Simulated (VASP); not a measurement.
Calculation: PBEsol GGA, VASP's PBE PAW potentials (set 64) (plane waves; VASP 6.6.1).

Input for VASP

POSCAR:
```
ZnS
1
    3.7881711547     0.0000000000     0.0000000000
    0.0000000000     3.7881711547     0.0000000000
    0.0000000000     0.0000000000     5.3674324508
Zn S
2 2
Direct
  0.0000000000   0.0000000000   0.0000000000
  0.5000000000   0.5000000000   0.5000000000
  0.5000000000   0.0000000000   0.2500000000
  0.0000000000   0.5000000000   0.7500000000
```

**INCAR**
```
LMAXMIX=4   ! l cut-off of mixed one-centre charges
LASPH=.True.
ALGO=Normal   ! blocked Davidson
PREC=Accurate
ISIF=3
NELM=100
IBRION=2   ! conjugate gradients
ENCUT=500
GGA=PS   ! PBEsol
EDIFFG=-0.01   ! ionic stop
LATTICE_CONSTRAINTS=.FALSE. .FALSE. .TRUE.
EDIFF=1E-6
LREAL=.False.
ISMEAR=0
LCHARG=.False.
SIGMA=0.05   ! width (eV)
LWAVE=.False.
NSW=30
SYSTEM=ZnS
```

**KPOINTS**
```
Automatic mesh
0
G
  6 6 4
0 0 0
```

POTCAR, in this order: Zn S (PBE.64 set). Program: vasp_std.

The resulting files:

OSZICAR:
```
       N       E                     dE             d eps       ncg     rms          rms(c)
DAV:   1     0.230561732662E+03    0.23056E+03   -0.17429E+04  1320   0.191E+03
DAV:   2     0.512068035495E+01   -0.22544E+03   -0.22021E+03  1404   0.375E+02
DAV:   3    -0.155201492407E+02   -0.20641E+02   -0.20558E+02  1572   0.116E+02
DAV:   4    -0.159824195596E+02   -0.46227E+00   -0.46177E+00  1548   0.181E+01
DAV:   5    -0.159911928458E+02   -0.87733E-02   -0.87725E-02  1582   0.241E+00    0.102E+01
DAV:   6    -0.151654143729E+02    0.82578E+00   -0.22155E+00  1842   0.473E+01    0.778E+00
DAV:   7    -0.151934533567E+02   -0.28039E-01   -0.18195E+00  1362   0.819E+00    0.341E+00
DAV:   8    -0.151754191781E+02    0.18034E-01   -0.78242E-02  1792   0.384E+00    0.113E+00
DAV:   9    -0.151748320170E+02    0.58716E-03   -0.19434E-02  1792   0.229E+00    0.250E-01
DAV:  10    -0.151749445893E+02   -0.11257E-03   -0.99614E-04  1546   0.362E-01    0.166E-01
DAV:  11    -0.151750545092E+02   -0.10992E-03   -0.19547E-04  1428   0.169E-01    0.807E-02
DAV:  12    -0.151750509910E+02    0.35182E-05   -0.39251E-05  1596   0.121E-01    0.112E-02
DAV:  13    -0.151750522156E+02   -0.12246E-05   -0.27156E-06  1214   0.214E-02    0.340E-03
DAV:  14    -0.151750522767E+02   -0.61186E-07   -0.60269E-07   828   0.144E-02
   1 F= -.15175052E+02 E0= -.15175052E+02  d E =-.151751E+02
```

File OUTCAR:
```
------------------------ aborting loop because EDIFF is reached ----------------------------------------
  FORCE on cell =-STRESS in cart. coord.  units (eV):
  Direction    XX          YY          ZZ          XY          YZ          ZX
  --------------------------------------------------------------------------------------
  Total        0.0235610      0.0235610     -0.0297305      0.0000000      0.0000000      0.0000000
  in kB        0.4900940      0.4900940     -0.6184251      0.0000000      0.0000000      0.0000000
  external PRESSURE =       0.1205877 kB  Pullay stress =       0.0000000 kB
  volume of cell :       77.02
      direct lattice vectors                 reciprocal lattice vectors
     3.788171155  0.000000000  0.000000000     0.263979625  0.000000000  0.000000000
     0.000000000  3.788171155  0.000000000     0.000000000  0.263979625  0.000000000
     0.000000000  0.000000000  5.367432451     0.000000000  0.000000000  0.186308819
  FREE ENERGIE OF THE ION-ELECTRON SYSTEM (eV)
  ---------------------------------------------------
  free  energy   TOTEN  =       -15.1750522767 eV

  energy  without entropy=      -15.1750522767  energy(sigma->0) =      -15.17505228

 reached required accuracy - stopping structural energy minimisation
```
(Selected blocks of OUTCAR.)

The compound is ZnS in the zinc blende structure. This is a bulk cell without vacuum that stands for a film held at an in-plane strain of +0 % and +0 %; only the c axis may relax. Unstrained zinc blende is cubic, with c = √2 a. Here c is slightly longer and some stress is left along z, so the relaxation stopped a little short, and the small tetragonal distortion is no property of ZnS.
